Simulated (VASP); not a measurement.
```
Fe
1.0
   -1.47104     1.44147     1.47028
    1.47104    -1.44147     1.47028
    1.47104     1.44147    -1.47028
Fe
1
Direct
  0.00000   0.00000   0.00000
```
Starting moments (μB, in the order of the record's atoms Fe): 2.5.

The base run (VASP): PBE GGA, plane waves, VASP's PBE PAW potentials (set 64). Numerical set-up: 400 eV cut-off, 16×16×16 Γ-centred mesh, first-order Methfessel-Paxton smearing of 0.10 eV, potentials Fe.

One setting is varied; ΔE counts from the base run. The base run took about 2 core-minutes. The timings are rough (shared machines, no repeats); factors under 2 mean little.

Pressures at a finite cut-off, here 400 eV, hold a Pulay part, which wasn't tested here.

```tsv
setting	cost over the base run	electronic steps	bands	ΔE (meV/atom)	pressure (GPa)
ISPIN = 1, the spin start removed	about 1/3	12	8	653.6	-31.77
NUPDOWN = 2	within a factor of 2	12	9	44.6	-19.82
MAGMOM = 0	within a factor of 2	12	8	653.6	-31.79
NUPDOWN = 1	within a factor of 2	12	9	402.5	-27.87
base run	reference	13	9	0.0	-13.25
MAGMOM = 4.5	within a factor of 2	13	10	0.0	-13.06
NUPDOWN = 0	within a factor of 2	17	9	653.6	-31.75
MAGMOM = 0.5	within a factor of 2	18	8	0.0	-13.11
```

Left out are runs that failed, have no time on record or changed the cell.

The compound is Fe in the bcc structure. The cell was not relaxed at this level, it is distorted from the ideal structure.
